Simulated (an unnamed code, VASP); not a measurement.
**Cross-check of Te2Mo between VASP and the unnamed code**

Aim: how closely do two programs agree when they are given the same cell, functional and k mesh? The cell is taken from a series of runs on this material, whose earlier steps may have relaxed, scaled, displaced or heated it; both programs get it as it stands.

Program: the unnamed code. Level of theory: plane waves, with VASP 6.6.1 beside it; PBEsol. Results are calculated unless marked as measured.

### 1. The structure

The cell holds 3 atoms: 1 Mo and 2 Te. Its edges and angles: a = 3.464 Å, b = 3.464 Å, c = 30.424 Å, α = 90.0°, β = 90.0°, γ = 120.0°. Vacuum lies along c.

Coordinates:

```
Mo Te
1.0
     3.46390    0.00000    0.00000
    -1.73195    2.99982    0.00000
     0.00000    0.00000   30.42400
Mo Te
1 2
Direct
  0.00000 0.00000 0.32869
  0.33333 0.66667 0.38946
  0.66667 0.33333 0.26791
```

### 2. VASP: zone-centre phonons, PBEsol

Second derivatives magnify differences that forces hide, and they need a tight electronic threshold.

Lines of VASP's logs that name or quote its potential files are left out.

The input, INCAR:

```
SYSTEM = Te2Mo
PREC = Accurate
ENCUT = 500
EDIFF = 1E-08
NELM = 120
ISMEAR = 1
SIGMA = 0.2
LREAL = .FALSE.
ALGO = Normal
GGA = PS
NBANDS = 19
LASPH = .TRUE.
LORBIT = 11
LWAVE = .FALSE.
LCHARG = .FALSE.
ISIF = 2
IBRION = 8
GGA_COMPAT = .FALSE.
NELMDL = -8
KPAR = 2
```

The input, POSCAR:

```
Te2Mo
1.0
    3.4638988553      0.0000000000      0.0000000000
   -1.7319494276      2.9998244049      0.0000000000
    0.0000000000      0.0000000000     30.4240000000
Mo Te
1 2
Direct
    0.0000000000      0.0000000000      0.3286878780
    0.3333333333      0.6666666667      0.3894616886
    0.6666666667      0.3333333333      0.2679140674
```

The input, KPOINTS:

```
Automatic mesh
0
Gamma
15 15 1
0 0 0
```

Potentials, in the order of the species: Mo_sv and Te (PBE family, release 64).

Launch:

```console
mpirun -np 2 vasp_std
```

Numbers of over 12 decimals in the logs are rounded to 6 here.

The program printed:

```text
[banner, memory and clock lines left out]
running    2 mpi-ranks, on    1 nodes
 distrk:  each k-point on    1 cores,    2 groups
 distr:  one band on    1 cores,    1 groups

 POSCAR found type information on POSCAR MoTe
 POSCAR found :  2 types and       3 ions
|                                                                             |
|               ----> ADVICE to this user running VASP <----                  |
|                                                                             |
|     You enforced a specific xc type in the INCAR file but a different       |
|     [... a line on the potential file left out ...]
|     I HOPE YOU KNOW WHAT YOU ARE DOING!                                     |
|                                                                             |

 LDA part: xc-table for (Slater+PW92), standard interpolation
 POSCAR, INCAR and KPOINTS ok, starting setup
 FFT: planning ... GRIDC
 FFT: planning ... GRID_SOFT
 FFT: planning ... GRID
 WAVECAR not read
 entering main loop
       N       E                     dE             d eps       ncg     rms          rms(c)
DAV:   1     0.128298686850E+03    0.12830E+03   -0.11911E+04  1450   0.961E+02
DAV:   2    -0.933916737161E+01   -0.13764E+03   -0.13481E+03  1449   0.192E+02
DAV:   3    -0.196515281423E+02   -0.10312E+02   -0.10232E+02  1466   0.465E+01
DAV:   4    -0.198556444740E+02   -0.20412E+00   -0.20375E+00  1569   0.672E+00
DAV:   5    -0.198576870368E+02   -0.20426E-02   -0.20419E-02  1431   0.718E-01
DAV:   6    -0.198577444285E+02   -0.57392E-04   -0.57391E-04  1552   0.942E-02
DAV:   7    -0.198577453853E+02   -0.95683E-06   -0.95649E-06  1429   0.113E-02
DAV:   8    -0.198577454122E+02   -0.26874E-07   -0.26690E-07  1584   0.147E-03    0.161E+01
DAV:   9    -0.193937982975E+02    0.46395E+00   -0.45230E+00  1070   0.121E+01    0.612E+00
DAV:  10    -0.194347162736E+02   -0.40918E-01   -0.54873E+00  1093   0.105E+01    0.464E+00
DAV:  11    -0.191067782781E+02    0.32794E+00   -0.17797E+00  1067   0.646E+00    0.148E+00
DAV:  12    -0.191114464290E+02   -0.46682E-02   -0.10949E-01  1253   0.176E+00    0.902E-01
DAV:  13    -0.191038342218E+02    0.76122E-02   -0.45113E-02  1132   0.121E+00    0.186E-01
DAV:  14    -0.191038062264E+02    0.27995E-04   -0.13298E-03  1278   0.216E-01    0.120E-01
[...]
DAV:  24    -0.191045114521E+02   -0.53062E-05   -0.13247E-07  1191   0.112E-03    0.125E-03
DAV:  25    -0.191045141073E+02   -0.26553E-05   -0.38576E-08  1088   0.462E-04    0.971E-04
DAV:  26    -0.191045158141E+02   -0.17068E-05   -0.17103E-08   973   0.331E-04    0.362E-04
DAV:  27    -0.191045166294E+02   -0.81527E-06   -0.95308E-09  1062   0.426E-04    0.361E-04
DAV:  28    -0.191045168016E+02   -0.17221E-06    0.17359E-09   911   0.102E-04    0.247E-04
DAV:  29    -0.191045168721E+02   -0.70491E-07    0.23299E-09   816   0.958E-05    0.320E-05
DAV:  30    -0.191045168875E+02   -0.15408E-07    0.27191E-09   777   0.502E-05    0.239E-05
DAV:  31    -0.191045168945E+02   -0.70281E-08    0.27718E-09   726   0.221E-05
   1 F= -.19104517E+02 E0= -.19105587E+02  d E =0.320977E-02
 Linear response reoptimize wavefunctions to high precision
DAV:   1    -0.191045168960E+02   -0.15061E-08    0.28164E-09   803   0.945E-06
DAV:   2    -0.191045168960E+02    0.27285E-10    0.28096E-09   657   0.382E-06
DAV:   3    -0.191045168961E+02   -0.83674E-10    0.28103E-09   627   0.196E-06
 Linear response DOF=           4
 Linear response progress:
  Degree of freedom:   1/  4
       N       E                     dE             d eps       ncg     rms          rms(c)
RMM:   1    -0.780134395032E+00   -0.78013E+00    0.41719E+00  2606   0.212E+01
RMM:   2    -0.578319228717E+00    0.20182E+00   -0.31024E-01  3682   0.379E+00    0.112E-01
RMM:   3    -0.578991277277E+00   -0.67205E-03   -0.54293E-03  4791   0.501E-01    0.577E-02
RMM:   4    -0.578394987793E+00    0.59629E-03   -0.43420E-04  5378   0.133E-01    0.233E-02
RMM:   5    -0.578215357125E+00    0.17963E-03   -0.77012E-05  5471   0.447E-02    0.459E-03
RMM:   6    -0.578256870913E+00   -0.41514E-04   -0.15763E-05  5262   0.160E-02    0.208E-03
RMM:   7    -0.578266686550E+00   -0.98156E-05   -0.78888E-06  5477   0.717E-03    0.117E-03
RMM:   8    -0.578282154159E+00   -0.15468E-04   -0.39841E-06  5015   0.387E-03    0.594E-04
RMM:   9    -0.578286342186E+00   -0.41880E-05   -0.11790E-06  5315   0.191E-03    0.774E-05
RMM:  10    -0.578286335238E+00    0.69479E-08   -0.78700E-07  5802   0.101E-03    0.922E-05
RMM:  11    -0.578287152680E+00   -0.81744E-06   -0.61209E-07  5562   0.577E-04    0.502E-05
RMM:  12    -0.578288038856E+00   -0.88618E-06   -0.24001E-07  5383   0.361E-04    0.178E-05
RMM:  13    -0.578288426788E+00   -0.38793E-06   -0.11548E-07  5743   0.205E-04    0.580E-06
RMM:  14    -0.578288608787E+00   -0.18200E-06   -0.81911E-08  5837   0.119E-04    0.214E-06
RMM:  15    -0.578288628416E+00   -0.19629E-07   -0.49922E-08  5938   0.692E-05    0.209E-06
RMM:  16    -0.578288694140E+00   -0.65724E-07   -0.41449E-08  5443   0.449E-05    0.164E-06
RMM:  17    -0.578288728405E+00   -0.34265E-07   -0.14822E-08  5658   0.284E-05    0.139E-06
RMM:  18    -0.578288789852E+00   -0.61447E-07   -0.14387E-08  5376   0.205E-05    0.114E-06
RMM:  19    -0.578288758958E+00    0.30894E-07   -0.15031E-08  4302   0.128E-05    0.614E-07
RMM:  20    -0.578288774521E+00   -0.15562E-07   -0.33753E-09  4004   0.816E-06    0.308E-07
RMM:  21    -0.578288778446E+00   -0.39250E-08   -0.49256E-09  3034   0.556E-06    0.313E-07
 first order change of Fermi-energy   0.27033E-03
 force on displaced ion       1 direction 1 :  -8.116   0.000   0.000
 Linear response progress:
  Degree of freedom:   2/  4
       N       E                     dE             d eps       ncg     rms          rms(c)
RMM:   1    -0.916678787108E+00   -0.91668E+00    0.48043E+00  1063   0.218E+01
RMM:   2    -0.724066700553E+00    0.19261E+00   -0.31852E-01  1572   0.365E+00    0.142E-01
RMM:   3    -0.724110888727E+00   -0.44188E-04   -0.51574E-03  1944   0.499E-01    0.798E-02
RMM:   4    -0.723362847076E+00    0.74804E-03   -0.48532E-04  2230   0.143E-01    0.455E-02
RMM:   5    -0.723043378357E+00    0.31947E-03   -0.75671E-05  2101   0.495E-02    0.166E-02
RMM:   6    -0.723034057334E+00    0.93210E-05   -0.22470E-05  2196   0.198E-02    0.612E-03
RMM:   7    -0.723054086850E+00   -0.20030E-04   -0.96194E-06  1999   0.104E-02    0.398E-03
RMM:   8    -0.723064462203E+00   -0.10375E-04    0.33353E-06  2129   0.445E-03    0.264E-03
RMM:   9    -0.723064570023E+00   -0.10782E-06    0.27404E-07  2411   0.163E-03    0.284E-03
RMM:  10    -0.723062594412E+00    0.19756E-05    0.10899E-06  2205   0.967E-04    0.320E-03
RMM:  11    -0.723058946913E+00    0.36475E-05    0.64432E-07  2133   0.127E-03    0.470E-03
RMM:  12    -0.723056242314E+00    0.27046E-05   -0.10701E-07  2388   0.693E-04    0.622E-03
RMM:  13    -0.723053274113E+00    0.29682E-05    0.16755E-07  2280   0.642E-04    0.799E-03
RMM:  14    -0.723054901298E+00   -0.16272E-05    0.22208E-07  1875   0.342E-04    0.717E-03
[...]
RMM:  19    -0.723069588652E+00   -0.11601E-05   -0.77607E-08  2353   0.329E-04    0.240E-04
RMM:  20    -0.723069690647E+00   -0.10200E-06    0.73870E-08  2399   0.134E-04    0.344E-04
RMM:  21    -0.723069758302E+00   -0.67655E-07   -0.17980E-08  2394   0.515E-05    0.362E-04
RMM:  22    -0.723069244180E+00    0.51412E-06   -0.31983E-08  1902   0.834E-05    0.911E-05
RMM:  23    -0.723069053916E+00    0.19026E-06   -0.35524E-08  2285   0.405E-05    0.401E-06
RMM:  24    -0.723069080544E+00   -0.26628E-07   -0.40653E-08  2070   0.111E-05    0.473E-06
RMM:  25    -0.723069068471E+00    0.12073E-07   -0.20145E-08  2184   0.521E-06    0.284E-06
RMM:  26    -0.723069060715E+00    0.77560E-08   -0.50078E-09  2050   0.281E-06    0.176E-06
 first order change of Fermi-energy  -0.25195E-02
 force on displaced ion       1 direction 3 :  -0.000  -0.000 -16.190
 Linear response progress:
  Degree of freedom:   3/  4
       N       E                     dE             d eps       ncg     rms          rms(c)
RMM:   1    -0.396886492108E-01   -0.39689E-01   -0.12632E-02 10621   0.920E-01
RMM:   2    -0.362704250566E-01    0.34182E-02   -0.40352E-03  7331   0.301E-01    0.692E-02
RMM:   3    -0.363298949048E-01   -0.59470E-04   -0.28865E-04  7329   0.745E-02    0.395E-02
RMM:   4    -0.363353757959E-01   -0.54809E-05   -0.24677E-05  7610   0.233E-02    0.244E-02
RMM:   5    -0.363454119613E-01   -0.10036E-04   -0.10322E-05  7192   0.157E-02    0.265E-03
RMM:   6    -0.363390041234E-01    0.64078E-05    0.12074E-07  7905   0.408E-03    0.828E-04
RMM:   7    -0.363361389120E-01    0.28652E-05    0.39653E-08  7840   0.102E-03    0.590E-04
RMM:   8    -0.363357279690E-01    0.41094E-06   -0.93014E-09  7363   0.405E-04    0.393E-04
RMM:   9    -0.363355129305E-01    0.21504E-06   -0.47474E-09  7223   0.233E-04    0.781E-05
RMM:  10    -0.363355096057E-01    0.33248E-08   -0.42947E-09  8324   0.718E-05    0.417E-05
 first order change of Fermi-energy   0.15638E-03
 force on displaced ion       2 direction 1 :  -4.997   0.000  -0.000
 Linear response progress:
  Degree of freedom:   4/  4
       N       E                     dE             d eps       ncg     rms          rms(c)
RMM:   1    -0.927078854385E-01   -0.92708E-01    0.20576E-02  2502   0.111E+00
RMM:   2    -0.879819672211E-01    0.47259E-02   -0.63401E-03  1765   0.364E-01    0.190E-01
RMM:   3    -0.879317047030E-01    0.50263E-04   -0.10161E-03  1605   0.173E-01    0.176E-01
RMM:   4    -0.878710647428E-01    0.60640E-04   -0.20811E-04  1605   0.830E-02    0.110E-01
RMM:   5    -0.879191117016E-01   -0.48047E-04   -0.11402E-04  1605   0.611E-02    0.930E-02
RMM:   6    -0.878992920666E-01    0.19820E-04   -0.89800E-05  1600   0.571E-02    0.870E-03
RMM:   7    -0.879010119121E-01   -0.17198E-05   -0.84919E-06  1814   0.151E-02    0.830E-03
RMM:   8    -0.878994975615E-01    0.15144E-05   -0.51519E-07  1727   0.391E-03    0.363E-03
RMM:   9    -0.879002722210E-01   -0.77466E-06   -0.91429E-08  1841   0.123E-03    0.262E-03
RMM:  10    -0.879034936649E-01   -0.32214E-05   -0.77107E-08  1636   0.151E-03    0.147E-03
RMM:  11    -0.879029946740E-01    0.49899E-06   -0.49113E-09  1629   0.477E-04    0.196E-04
RMM:  12    -0.879040944359E-01   -0.10998E-05    0.11143E-08  1846   0.256E-04    0.106E-04
RMM:  13    -0.879056984836E-01   -0.16040E-05    0.88806E-09  1760   0.291E-04    0.253E-04
RMM:  14    -0.879061789512E-01   -0.48047E-06   -0.12472E-08  1844   0.192E-04    0.393E-05
RMM:  15    -0.879063300749E-01   -0.15112E-06   -0.53504E-08  1927   0.102E-04    0.185E-05
RMM:  16    -0.879063404310E-01   -0.10356E-07   -0.45650E-08  1883   0.704E-05    0.814E-05
RMM:  17    -0.879063500760E-01   -0.96450E-08   -0.38259E-08  1870   0.495E-05    0.112E-05
 first order change of Fermi-energy  -0.18706E+00
 force on displaced ion       2 direction 3 :   0.000  -0.000 -10.200
 Linear response finished
```

Hardware: 2 MPI ranks of Intel Xeon Platinum 8488C (Sapphire Rapids), shared host.

OUTCAR, selected parts (step 2):

```text
ion  position               nearest neighbor table
   1  0.000  0.000  0.329-   3 2.72   2 2.72   3 2.72   2 2.72   3 2.72   2 2.72
   2  0.333  0.667  0.389-   1 2.72   1 2.72   1 2.72
   3  0.667  0.333  0.268-   1 2.72   1 2.72   1 2.72

  LATTYP: Found a hexagonal cell.
 ALAT       =     3.4638988553
 C/A-ratio  =     8.7831663888

 Subroutine GETGRP returns: Found 12 space group operations
 (whereof  6 operations were pure point group operations)

The static configuration has the point symmetry C_3v.
 The point group associated with its full space group is D_3d.

 Found     27 irreducible k-points:

   k-points           NKPTS =     27   k-points in BZ     NKDIM =     27   number of bands    NBANDS=     19

   dimension x,y,z NGX =    28 NGY =   28 NGZ =  224
   dimension x,y,z NGXF=    56 NGYF=   56 NGZF=  448

   ENCUT  =  500.0 eV  36.75 Ry    6.06 a.u.   6.32  6.32 55.47*2*pi/ulx,y,z

   NELECT =      26.0000    total number of electrons

 k-points in reciprocal lattice and weights: Automatic mesh
   0.00000000  0.00000000  0.00000000       0.004
   0.06666667  0.00000000  0.00000000       0.027
   0.13333333 -0.00000000  0.00000000       0.027
   0.20000000 -0.00000000  0.00000000       0.027
   0.26666667 -0.00000000  0.00000000       0.027
   0.33333333  0.00000000  0.00000000       0.027
   0.40000000 -0.00000000  0.00000000       0.027
   0.46666667 -0.00000000  0.00000000       0.027
   0.06666667  0.06666667  0.00000000       0.027
[...]
0.33333333  0.26666667  0.00000000       0.053
   0.33333333  0.33333333  0.00000000       0.009

 average (electrostatic) potential at core
       1 -83.0438       2 -95.8199       3 -95.8199

  Total       -0.5560658     -0.5560658      0.0915019     -0.0000000      0.0000000     -0.0000000
  in kB       -2.8181197     -2.8181197      0.4637282     -0.0000000      0.0000000     -0.0000000
  external PRESSURE =      -1.7241704 kB  Pullay stress =       0.0000000 kB

  energy-cutoff  :      500.00
  volume of cell :      316.14
      direct lattice vectors                 reciprocal lattice vectors
     3.463898855  0.000000000  0.000000000     0.288692032  0.166676423  0.000000000
    -1.731949428  2.999824405  0.000000000     0.000000000  0.333352845  0.000000000
     0.000000000  0.000000000 30.424000000     0.000000000  0.000000000  0.032868788

 POSITION                                       TOTAL-FORCE (eV/Angst)
 -----------------------------------------------------------------------------------
      0.00000      0.00000     10.00000         0.000000      0.000000     -0.000000
     -0.00000      1.99988     11.84898        -0.000000      0.000000      0.027027
      1.73195      0.99994      8.15102         0.000000     -0.000000     -0.027027
 -----------------------------------------------------------------------------------
    total drift:                               -0.000000      0.000000      0.000030

 Eigenvectors and eigenvalues of the dynamical matrix
 ----------------------------------------------------

   1 f  =    7.530767 THz    47.317205 2PiTHz  251.199353 cm-1    31.144736 meV
             X         Y         Z           dx          dy          dz
      0.000000  0.000000 10.000000     0.000000   -0.000000   -0.852764
     -0.000000  1.999883 11.848982     0.000000   -0.000000    0.369319
      1.731949  0.999941  8.151018    -0.000000    0.000000    0.369319

   2 f  =    5.332270 THz    33.503642 2PiTHz  177.865388 cm-1    22.052488 meV
             X         Y         Z           dx          dy          dz
      0.000000  0.000000 10.000000     0.259229    0.812342    0.000000
     -0.000000  1.999883 11.848982    -0.112298   -0.351908    0.000000
      1.731949  0.999941  8.151018    -0.112298   -0.351908    0.000000

   3 f  =    5.332270 THz    33.503642 2PiTHz  177.865388 cm-1    22.052488 meV
             X         Y         Z           dx          dy          dz
      0.000000  0.000000 10.000000     0.812342   -0.259229    0.000000
     -0.000000  1.999883 11.848982    -0.351908    0.112298   -0.000000
      1.731949  0.999941  8.151018    -0.351908    0.112298    0.000000

   4 f  =    4.858444 THz    30.526505 2PiTHz  162.060255 cm-1    20.092902 meV
             X         Y         Z           dx          dy          dz
      0.000000  0.000000 10.000000     0.000000   -0.000000    0.000000
     -0.000000  1.999883 11.848982     0.000000    0.000000    0.707107
      1.731949  0.999941  8.151018    -0.000000    0.000000   -0.707107

   5 f  =    3.374108 THz    21.200143 2PiTHz  112.548116 cm-1    13.954182 meV
             X         Y         Z           dx          dy          dz
      0.000000  0.000000 10.000000     0.000000    0.000000    0.000000
     -0.000000  1.999883 11.848982     0.214974    0.673637    0.000000
      1.731949  0.999941  8.151018    -0.214974   -0.673637    0.000000

   6 f  =    3.374108 THz    21.200143 2PiTHz  112.548116 cm-1    13.954182 meV
             X         Y         Z           dx          dy          dz
      0.000000  0.000000 10.000000     0.000000    0.000000    0.000000
     -0.000000  1.999883 11.848982     0.673637   -0.214974   -0.000000
      1.731949  0.999941  8.151018    -0.673637    0.214974    0.000000

   7 f/i=    0.001941 THz     0.012197 2PiTHz    0.064753 cm-1     0.008028 meV
             X         Y         Z           dx          dy          dz
      0.000000  0.000000 10.000000    -0.412301   -0.320793    0.000000
     -0.000000  1.999883 11.848982    -0.475877   -0.370259    0.000000
      1.731949  0.999941  8.151018    -0.475877   -0.370259    0.000000

   8 f/i=    0.001941 THz     0.012197 2PiTHz    0.064753 cm-1     0.008028 meV
             X         Y         Z           dx          dy          dz
      0.000000  0.000000 10.000000    -0.320793    0.412301   -0.000000
     -0.000000  1.999883 11.848982    -0.370259    0.475877   -0.000000
      1.731949  0.999941  8.151018    -0.370259    0.475877   -0.000000

   9 f/i=    0.003640 THz     0.022870 2PiTHz    0.121414 cm-1     0.015053 meV
             X         Y         Z           dx          dy          dz
      0.000000  0.000000 10.000000    -0.000000   -0.000000   -0.522297
     -0.000000  1.999883 11.848982    -0.000000   -0.000000   -0.602995
      1.731949  0.999941  8.151018    -0.000000   -0.000000   -0.602995

 ELASTIC MODULI CONTR FROM IONIC RELAXATION (kBar)
 Direction    XX          YY          ZZ          XY          YZ          ZX
 --------------------------------------------------------------------------------
 XX        -101.8157    -58.7163   -184.9267     -0.0000     66.9702      0.0000
 YY         -58.7163   -101.8157   -184.9267     -0.0000    -66.9702     -0.0000
 ZZ        -184.9267   -184.9267   -426.0567     -0.0000     -0.0000      0.0000
 XY          -0.0000     -0.0000     -0.0000    -21.5497     -0.0000     59.4643
 YZ          66.9702    -66.9702     -0.0000     -0.0000   -208.1237     -0.0000
 ZX           0.0000     -0.0000      0.0000     59.4643     -0.0000   -164.0859
 --------------------------------------------------------------------------------
```

This run has no spin polarisation, so a moment on Mo, if there is one, isn't seen.

(Continued in part 2 of 2.)

[Lines on the potential files, build, host, timing and source positions are cut from VASP's logs without a mark.]

[Logs are printed without paths, hosts, clocks, repeated set-up lines and the standing remarks that a program may print on its own settings, such as how far it seeks lower states.]

[Hosts, paths, dates, database ids (printed as entryN), source tags and the programs' standing remarks are cut or masked in the printed files.]

[VASP runs that did not converge can be left out without a line of their own.]
